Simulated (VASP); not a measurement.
```
NbN
1.0
    0.00000     2.19500     2.19500
    2.19500     0.00000     2.19500
    2.19500     2.19500     0.00000
Nb N
1 1
Direct
  0.00000   0.00000   0.00000
  0.50000   0.50000   0.50000
```

The base run (VASP): PBE GGA, plane waves, VASP's PBE PAW potentials (set 64). Run with 520 eV cut-off, 13×13×13 Γ-centred mesh, first-order Methfessel-Paxton smearing of 0.10 eV, potentials Nb_sv N.

The base run took about 8 core-seconds. Costs are core time on shared hosts, one run each; read them as rough ratios.

Pressures at a finite cut-off hold a Pulay part. With the base run's potentials it is small here: going from 520 to 800 eV moves the pressure from 6.13 to 6.18 GPa.

```tsv
setting	cost over the base run	electronic steps	bands	pressure (GPa)
POTCAR Nb_pv N (PBE.64 set)	within a factor of 2	12	12	14.25
POTCAR Nb_sv N_s (PBE.64 set)	within a factor of 2	13	13	6.15
base run	reference	13	13	6.13
ENCUT = 800, POTCAR Nb_sv N_h (PBE.64 set)	about 3 times	13	13	4.74
ENCUT = 800	about 3 times	13	13	6.18
```

Left out are runs that failed, have no time on record or changed the cell.

The compound is NbN in the rock salt structure, the cubic δ form, which competes with hexagonal ones. The cell was not relaxed at this level.
